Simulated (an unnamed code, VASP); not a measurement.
**PtS2: VASP beside the unnamed code**

Wanted: the spread between two codes on one cell, functional and k mesh. Of the first pair: The structure shown is the start of the unnamed-code relaxation below; VASP solves that cell, so the two are compared at the walk's first step.

Main program and level: unnamed code; plane waves, with VASP 6.6.1 beside it; PBEsol.

### 1. Set-up

The cell holds 3 atoms: 1 Pt and 2 S. Its edges and angles: a = 3.536 Å, b = 3.642 Å, c = 29.504 Å, α = 90.0°, β = 90.0°, γ = 119.0°. Vacuum lies along c.

### 2. The unnamed code: relaxation, PBEsol

The unnamed code runs on its PAW soft_1 files.

The two programs are compared at the cell with which this relaxation starts, whose forces are those of its first step.

The input, input.yaml:

```yaml
crystal:
  lattice:
    - [3.5358486852, 0.0, 0.0]
    - [-1.7679243426, 3.1846201768, 0.0]
    - [0.0, 0.0, 29.504]
  atoms:
    - { symbol: Pt, position: [0.0, 0.0, 0.3389370933] }
    - { symbol: S, position: [0.3305307624, 0.6610615248, 0.3791504841] }
    - { symbol: S, position: [0.6694692376, 0.3389384752, 0.2987237025] }
  periodic: [true, true, false]
kpoints:
  mp_grid: { grid: [9, 9, 1] }
hamiltonian:
  xc: pbesol
  pseudopotentials: { kind: paw, paw: { folder: soft_1 }, xc_functional: pbe }
scf:
  occupations: { method: fixed }
output:
  forces: true
  stress: true
  eigenvalues: true
relax:
  adjacent_minimum: "off"
  f_tol: 0.001
  max_steps: 60
```

The run is started by

```
dft run input.yaml --threads 4 --pin off --max-ram 16384MiB --backend cpu --events-out ev --progress --plain --runs-dir out
```

Numbers of over 12 decimals in the logs are rounded to 6 here.

What it wrote:

```text
Warning: output.stress: scf.convergence.dr2_threshold = 1e-9 eV (the default of a walk held to its f_tol) is looser than the 3e-10 eV advised for a printed stress (1e-10 eV for each atom of the cell: 3). What an SCF threshold leaves in a stress goes as its square root, and in the free energy as the threshold itself, and one threshold admits the most on a small cell: [figures from the program's tests cut] Every solve  [...]
Engine: dft, aarch64-unknown-linux-gnu
Pseudopotentials: kind: paw
Pseudopotential: Pt, paw, valence charge 18, recommended cutoff 420 eV (normal), soft_1/Pt.paw
Pseudopotential: S, paw, valence charge 6, recommended cutoff 420 eV (normal), soft_1/S.paw
Functional definition: PBEsol
  exchange = pbesol_x
  correlation = pbesol_c
Crystal: 3 atoms, lattice volume = 332.225 Å³
Basis set: ecut = 420 eV, 6441 PW (Γ), exchange–correlation on 48×50×400 points (8 copies of the dense FFT grid, shifted against one another)
Bands: 19, of which v1, the nominal top of the filled ones, is band 15 counted from 1 (14 counted from 0)
Symmetry: 4 space group operations
Space group: C2/m (ITA 12), of the structure as read, at distance tolerance 6.9e-5 Å
k-points: 25 of 81
Non-local potential: Pt, projectors of the file, l = 0: 3, l = 1: 2, l = 2: 2, l = 3: 1
Non-local potential: S, projectors of the file, l = 0: 2, l = 1: 2, l = 2: 1
PAW form: soft (Blöchl's): semilocal exchange-correlation on the pseudo side does not see the compensation charge
PAW frozen core: Pt, regenerated for the run's functional, and the local potential with it (the file was generated under x = pbe(κ = 0.804, μ = 0.219515), c = pbe(β = 0.066725))
PAW frozen core: S, regenerated for the run's functional, and the local potential with it (the file was generated under x = pbe(κ = 0.804, μ = 0.219515), c = pbe(β = 0.066725))
PAW one-centre angular grid: Pt, 590 points (default); XC on 64 Gauss nodes
PAW one-centre angular grid: S, 110 points (default); XC on 64 Gauss nodes
Initial density: superposition of atomic densities (neutral atoms: chi_scale 0, normalization atom)
Initial wavefunctions: pseudopotential atomic-orbital guess
Functional: x = pbesol(κ = 0.804, μ = 0.123457), c = pbesol(β = 0.046)
SCF iter   1: F=—  HF=-14157.694034 eV  |F-HF|=—  |Δ(HF+E_count)|=         —  Δρ=4.15e-2  dr2=6.87e0  ethr=3.10e-3  ⟨swp⟩=7.8  Hψ=3111  notcnv=0  defer=48
preconditioner: auto → none  [insulator: Δε(μ)=1.648 eV  Ē_g=9.223 eV  n_scr=16 (ndim 8)  ℏωp=9.6 eV  f_vac=0.788  ε∞_Penn≈2.1]
SCF iter   2: F=—  HF=-14158.756604 eV  |F-HF|=—  |Δ(HF+E_count)|=    1.06e0  Δρ=4.20e-2  dr2=1.16e1  ethr=3.10e-3  ⟨swp⟩=5.4  Hψ=1842  notcnv=0  defer=50
SCF iter   3: F=—  HF=-14156.447869 eV  |F-HF|=—  |Δ(HF+E_count)|=    2.31e0  Δρ=1.19e-2  dr2=5.57e-1  ethr=3.10e-3  ⟨swp⟩=4.6  Hψ=1548  notcnv=0  defer=50
SCF iter   4: F=—  HF=-14156.343322 eV  |F-HF|=—  |Δ(HF+E_count)|=   1.05e-1  Δρ=3.13e-3  dr2=4.45e-2  ethr=1.86e-3  ⟨swp⟩=3.6  Hψ=1134  notcnv=0  defer=50
SCF iter   5: F=—  HF=-14156.333967 eV  |F-HF|=—  |Δ(HF+E_count)|=   9.35e-3  Δρ=9.06e-4  dr2=4.30e-3  ethr=1.48e-4  ⟨swp⟩=3.5  Hψ=1081  notcnv=0  defer=50
SCF iter   6: F=—  HF=-14156.333071 eV  |F-HF|=—  |Δ(HF+E_count)|=   8.97e-4  Δρ=9.59e-5  dr2=1.17e-4  ethr=1.43e-5  ⟨swp⟩=3.6  Hψ=1047  notcnv=0  defer=50
SCF iter   7: F=—  HF=-14156.333055 eV  |F-HF|=—  |Δ(HF+E_count)|=   1.52e-5  Δρ=2.88e-5  dr2=6.49e-7  ethr=3.90e-7  ⟨swp⟩=3.6  Hψ=1162  notcnv=0  defer=50
SCF iter   8: F=—  HF=-14156.332924 eV  |F-HF|=—  |Δ(HF+E_count)|=   1.32e-4  Δρ=5.67e-6  dr2=1.00e-7  ethr=3.33e-10  ⟨swp⟩=24.7  Hψ=5548  notcnv=0
iter 9 did not close the SCF: its close was put off until two iterations running show no level that it waits for move by more than its bar (scf_convergence_deferred on its scf_iter line)
SCF iter   9: F=-14156.332924 eV  HF=-14156.332924 eV  |F-HF|=7.10e-9  |Δ(HF+E_count)|=   7.22e-9  Δρ=1.19e-6  dr2=9.86e-9  ethr=3.33e-10  ⟨swp⟩=6.0  Hψ=1957  notcnv=0
SCF iter  10: F=-14156.332924 eV  HF=-14156.332924 eV  |F-HF|=2.36e-11  |Δ(HF+E_count)|=   1.21e-9  Δρ=3.14e-7  dr2=2.64e-10  ethr=3.29e-11  ⟨swp⟩=4.0  Hψ=1901  notcnv=0
SCF 1 converged in 10 iterations: F = -14156.332924 eV  dr2 = 2.64e-10
  greatest PAW one-centre occupation: 1.000 electrons in one spin orbital (limit 2), on the Pt atom at site 0 (counted from 0), in its partial waves of l = 0
relax step   1: F+E_penalty+E_count = -14156.33292378 eV  Δ(F+E_penalty+E_count) = +0.000e0 eV  max|allowed force component| = 1.199e-1 eV/Å  Δτ_max = 0.0000 Å  (10 SCF iters, dr2 threshold 1.00e-7 eV, accepted)
[...]
relax step   2: F+E_penalty+E_count = -14156.33417489 eV  Δ(F+E_penalty+E_count) = -1.251e-3 eV  max|allowed force component| = 4.191e-2 eV/Å  Δτ_max = 0.0138 Å  (5 SCF iters, dr2 threshold 8.98e-7 eV, accepted)
[...]
relax step   3: F+E_penalty+E_count = -14156.33431495 eV  Δ(F+E_penalty+E_count) = -1.401e-4 eV  max|allowed force component| = 6.116e-3 eV/Å  Δτ_max = 0.0032 Å  (5 SCF iters, dr2 threshold 1.10e-7 eV, accepted)
[...]
relax step   4: F+E_penalty+E_count = -14156.33431893 eV  Δ(F+E_penalty+E_count) = -3.988e-6 eV  max|allowed force component| = 1.010e-3 eV/Å  Δτ_max = 0.0005 Å  (5 SCF iters, dr2 threshold 2.34e-9 eV, accepted)
[...]
relax step   5: F+E_penalty+E_count = -14156.33431905 eV  Δ(F+E_penalty+E_count) = -1.167e-7 eV  max|allowed force component| = 8.918e-7 eV/Å  Δτ_max = 0.0001 Å  (4 SCF iters, accepted)
SCF converged after 4 iterations
Free energy (F): -14156.334319 eV
Harris-Foulkes:  -14156.334319 eV  (|F-HF|=8.37e-11)
Internal energy: -14156.334319 eV  (E = F + TS)
E sigma→0 (E₀):  -14156.334319 eV
Fermi energy:    -6.322960 eV
--- Per-component energies (eV) ---
  E_band       = -809.966794
  E_kinetic    = 804.399387
  E_local      = -48294.578609  (includes V_loc(G=0)·N_el)
  E_nonlocal   = 275.463538
  E_hartree    = 23589.066988
  E_xc         = -405.754000
  E_vxc        = -434.360934  (∫ρ·V_xc dr)
  E_paw        = -10529.890955  (= ΣΔE_a)
  E_vpaw       = -339.026005  (= ΣTr[D̂ρ^β])
  E_aug_tail   = 0.001126  (compensation charges beyond the density's cutoff)
  E_ewald      = 20404.547277
  E_core_change = 0.410930  (= ΣΔE_core)
  E_smearing   = -0.000000  (= −TS)
  E_closure    = 0.000000  (closes the sum)
  Σ components = -14156.334319   (vs F -14156.334319, Δ=0.00e0)
--- Forces (eV/Å), atoms counted from 1 ---
  atom   1  Pt     0.00000000     0.00000000     0.00000000
  atom   2  S      0.00000000    -0.00000083    -0.00000089
  atom   3  S      0.00000000     0.00000083     0.00000089
  max |Σ_I F_I| component: 0.00e0 eV/Å
--- 2D stress c σ (N/m, compression-positive) ---
       -0.879542       0.000000       0.000000
        0.000000      -3.476112       0.000000
        0.000000       0.000000       0.000000
  P = ½ c Tr σ = -2.1778 N/m
--- Band table (eV; the first three rows and the last of 25) ---
  k-point 0: bands = [... 11 lower, -7.0658, -7.0551, -6.8158, -6.6198, -3.1410, -3.1378, -0.9314, -0.6956]
  k-point 1: bands = [... 11 lower, -7.8261, -6.7956, -6.5821, -6.4475, -3.8658, -3.3276, -0.5754, -0.3028]
  k-point 2: bands = [... 11 lower, -8.4283, -6.7278, -6.6319, -6.4937, -4.6990, -3.5519, -0.1083, 0.2074]
  k-point 24: bands = [... 11 lower, -8.4252, -8.0035, -7.5357, -6.4399, -4.4679, -3.8056, 0.1206, 1.0068]
--- Relaxed structure (5 steps of the walk, 5 accepted, 0 SCFs on fresh bases) ---
  F+E_penalty+E_count = -14156.33431905 eV   max|allowed force component| = 8.918e-7 eV/Å
  cell:  # Å, volume = 332.2249 Å³
    - [3.5358486852, 0.0, 0.0]
    - [-1.7679243426, 3.1846201768, 0.0]
    - [0.0, 0.0, 29.504]
  atoms:
    - { symbol: Pt, position: [0.0, 0.0, 0.3389370933] }
    - { symbol: S, position: [0.329761, 0.659523, 0.378820] }
    - { symbol: S, position: [0.670239, 0.340477, 0.299054] }
```

Wall time 13 s (4 threads of Arm Neoverse V2, shared host); peak memory 0.63 GiB.

In the SCF lines HF is the Harris–Foulkes energy and dr2 the Hartree energy of the density residual, in eV; the loop may stop once dr2 is under the threshold and the program's other checks hold. Hψ counts applications of the Hamiltonian.

### 3. VASP: single point, PBEsol, start cell, pair 1

The same cell, functional and mesh now go to VASP, with its own data sets.

Lines of VASP's logs that name or quote its potential files are left out.

The input, INCAR:

```
SYSTEM = PtS2
PREC = Accurate
ENCUT = 400
EDIFF = 1E-06
NELM = 120
ISMEAR = 0
SIGMA = 0.01
LREAL = .FALSE.
ALGO = Normal
GGA = PS
NBANDS = 17
LASPH = .TRUE.
LORBIT = 11
LWAVE = .FALSE.
LCHARG = .FALSE.
ISIF = 2
LDIPOL = .TRUE.
IDIPOL = 3
DIPOL = 0.5 0.5 0.339
LVHAR = .TRUE.
GGA_COMPAT = .FALSE.
EFERMI = MIDGAP
NELMDL = -8
```

The input, POSCAR:

```
PtS2
1.0
    3.5358486852      0.0000000000      0.0000000000
   -1.7679243426      3.1846201768      0.0000000000
    0.0000000000      0.0000000000     29.5040000000
Pt S
1 2
Direct
    0.0000000000      0.0000000000      0.3389370933
    0.3305307967      0.6610615933      0.3791504881
    0.6694692033      0.3389384066      0.2987236985
```

The input, KPOINTS:

```
Automatic mesh
0
Gamma
9 9 1
0 0 0
```

The projector-augmented-wave data sets are Pt and S (PBE family, release 64).

The run is started by

```
mpirun -np 1 vasp_std
```

What it wrote:

```text
[banner, memory and clock lines left out]
running    1 mpi-ranks, on    1 nodes
 distrk:  each k-point on    1 cores,    1 groups
 distr:  one band on    1 cores,    1 groups

 POSCAR found type information on POSCAR PtS
 POSCAR found :  2 types and       3 ions
|                                                                             |
|               ----> ADVICE to this user running VASP <----                  |
|                                                                             |
|     You enforced a specific xc type in the INCAR file but a different       |
|     [... a line on the potential file left out ...]
|     I HOPE YOU KNOW WHAT YOU ARE DOING!                                     |
|                                                                             |

 LDA part: xc-table for (Slater+PW92), standard interpolation
 POSCAR, INCAR and KPOINTS ok, starting setup
 FFT: planning ... GRIDC
 FFT: planning ... GRID_SOFT
 FFT: planning ... GRID
 WAVECAR not read
 entering main loop
       N       E                     dE             d eps       ncg     rms          rms(c)
DAV:   1     0.165512471638E+03    0.16551E+03   -0.61689E+03   850   0.743E+02
DAV:   2     0.192607340093E+01   -0.16359E+03   -0.15333E+03  1385   0.157E+02
DAV:   3    -0.179081448522E+02   -0.19834E+02   -0.19635E+02  1097   0.705E+01
DAV:   4    -0.182714593447E+02   -0.36331E+00   -0.36280E+00  1188   0.115E+01
DAV:   5    -0.182786026470E+02   -0.71433E-02   -0.71410E-02  1231   0.149E+00
DAV:   6    -0.182788280994E+02   -0.22545E-03   -0.22545E-03  1281   0.257E-01
DAV:   7    -0.182788357833E+02   -0.76839E-05   -0.76839E-05  1233   0.407E-02
DAV:   8    -0.182788362095E+02   -0.42624E-06   -0.42627E-06  1146   0.878E-03    0.173E+01
DAV:   9    -0.171617910182E+02    0.11170E+01   -0.77458E+00  1011   0.255E+01    0.111E+01
DAV:  10    -0.169639951920E+02    0.19780E+00   -0.20996E+00   942   0.143E+01    0.432E+00
DAV:  11    -0.168926546021E+02    0.71341E-01   -0.17037E-01  1091   0.393E+00    0.971E-01
DAV:  12    -0.168867341738E+02    0.59204E-02   -0.33170E-02  1136   0.156E+00    0.276E-01
DAV:  13    -0.168869577087E+02   -0.22353E-03   -0.21036E-03  1170   0.319E-01    0.298E-01
DAV:  14    -0.168869685512E+02   -0.10843E-04   -0.63291E-05  1144   0.661E-02    0.281E-01
DAV:  15    -0.168871707201E+02   -0.20217E-03   -0.10986E-03  1124   0.164E-01    0.600E-01
DAV:  16    -0.168881131401E+02   -0.94242E-03   -0.79426E-03  1042   0.434E-01    0.776E-01
DAV:  17    -0.168873320882E+02    0.78105E-03   -0.11805E-03  1098   0.179E-01    0.338E-01
DAV:  18    -0.168872626385E+02    0.69450E-04   -0.72096E-05  1213   0.455E-02    0.252E-01
DAV:  19    -0.168871918289E+02    0.70810E-04   -0.10553E-04  1107   0.503E-02    0.117E-01
DAV:  20    -0.168871773419E+02    0.14487E-04   -0.49433E-05  1114   0.340E-02    0.256E-02
DAV:  21    -0.168871779518E+02   -0.60986E-06   -0.34766E-06  1199   0.996E-03
   1 F= -.16887178E+02 E0= -.16887178E+02  d E =0.000000E+00
```

Hardware: 1 MPI rank of Intel Xeon 6975P-C (Granite Rapids), shared host.

(Continued in part 2 of 2.)

[Lines on the potential files, build, host, timing and source positions are cut from VASP's logs without a mark.]

[Logs are printed without paths, hosts, clocks, repeated set-up lines and the standing remarks that a program may print on its own settings, such as how far it seeks lower states.]

[Hosts, paths, dates, database ids (printed as entryN), source tags and the programs' standing remarks are cut or masked in the printed files.]

[VASP runs that did not converge can be left out without a line of their own.]
